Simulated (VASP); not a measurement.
Given:

```
CELL_PARAMETERS angstrom
      3.68061     0.00000     0.00000
      0.00000     5.20517     0.00000
      0.00000     0.00000    26.17313
ATOMIC_POSITIONS crystal
  Sr 0.00000 0.00000 0.32422
  Sr 0.50000 0.50000 0.39453
  Sr 0.00000 0.00000 0.46484
  Sr 0.50000 0.50000 0.53516
  Sr 0.00000 0.00000 0.60547
  Sr 0.50000 0.50000 0.67578
  O  0.50000 0.00000 0.39453
  O  0.00000 0.50000 0.32422
  O  0.50000 0.00000 0.53516
  O  0.00000 0.50000 0.46484
  O  0.50000 0.00000 0.67578
  O  0.00000 0.50000 0.60547
```

All values below come from PBE GGA, VASP's PBE PAW potentials (set 64) (plane waves; VASP). Run with PREC = Normal, EDIFF = 1E-5, 450 eV cut-off, 6×4×1 Γ-centred mesh, Gaussian smearing of 0.050 eV, potentials Sr_sv O.

Task: The ions are relaxed. Predict the relaxed structure.

Result: 
```
CELL_PARAMETERS angstrom
      3.68061     0.00000     0.00000
      0.00000     5.20517     0.00000
      0.00000     0.00000    26.17313
ATOMIC_POSITIONS crystal
  Sr 0.00000 0.00000 0.32707
  Sr 0.50000 0.50000 0.39115
  Sr 0.00000 0.00000 0.46584
  Sr 0.50000 0.50000 0.53416
  Sr 0.00000 0.00000 0.60885
  Sr 0.50000 0.50000 0.67293
  O  0.50000 0.00000 0.38755
  O  0.00000 0.50000 0.33162
  O  0.50000 0.00000 0.53095
  O  0.00000 0.50000 0.46905
  O  0.50000 0.00000 0.66838
  O  0.00000 0.50000 0.61245
```

Task: How much energy does the relaxation gain?

Result: The energy (σ→0) changes by -41.6 meV/atom, in 13 ionic steps.

The cell is a thin slab with vacuum, built from SrO (rock salt): (110) face.
